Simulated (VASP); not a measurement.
VASP runs on Mg₂Au (space group Fd-3m) share one base input (PBE GGA, plane waves, VASP's PBE PAW potentials (set 64)) and change the settings named in each case.

INCAR:
```
ALGO = Normal
EDIFF = 1E-6
ENCUT = 300
GGA = PE
ISIF = 2
ISMEAR = 0
LASPH = .TRUE.
LCHARG = .FALSE.
LMAXMIX = 6
LREAL = .FALSE.
LWAVE = .FALSE.
NELM = 100
PREC = Accurate
SIGMA = 0.2
SYSTEM = Mg2Au
```

### POSCAR
```
Mg2Au
1
    0.0000000000     4.1417540000     4.1417540000
    4.1417540000     0.0000000000     4.1417540000
    4.1417540000     4.1417540000     0.0000000000
Mg Au
4 2
Direct
  0.1250000000   0.1250000000   0.1250000000
  0.6250000000   0.1250000000   0.1250000000
  0.1250000000   0.6250000000   0.1250000000
  0.1250000000   0.1250000000   0.6250000000
  0.7500000000   0.7500000000   0.7500000000
  0.5000000000   0.5000000000   0.5000000000
```

File KPOINTS:
```
Automatic mesh
0
G
5 5 5
0 0 0
```

POTCAR, in this order: Mg Au (PBE.64 set). Program: vasp_std.

| change | E(σ→0) (eV/atom) | pressure (GPa) | −TS (eV) |
|---|---|---|---|
| base run | -2.0169 | -6.20 | -0.0740 |
| GGA = PS | -2.3029 | -7.81 | -0.0726 |
| GGA_COMPAT = .FALSE., LNONCOLLINEAR = .TRUE., LSORBIT = .TRUE., MAGMOM = 0.0 0.0 0.0 0.0 0.0 0.0 0.0 0.0 0.0 0.0 0.0 0.0 0.0 0.0 0.0 0.0 0.0 0.0, program vasp_ncl | -2.0999 | -6.46 | -0.0715 |
| KPOINTS 3×3×3 Γ-centred mesh | -2.0645 | -5.77 | -0.0546 |
 Energies of different potentials or functionals have different zeros.  Unless said otherwise, spin-orbit coupling is left out, though it shifts the bands of the heavy elements here. At 300 eV the pressure can carry a Pulay error.

Left out are runs that ran out of time, are held back, or changed the cell or the kind of run, fixed moments of cells without a moment, rows past the twelfth, gaps on odd meshes, pressures of charged cells and columns that move by less than the noise.

The structure was generated: Mg2Au was put into an ordered model structure, which need not be its known phase. The cell was not relaxed at this level.
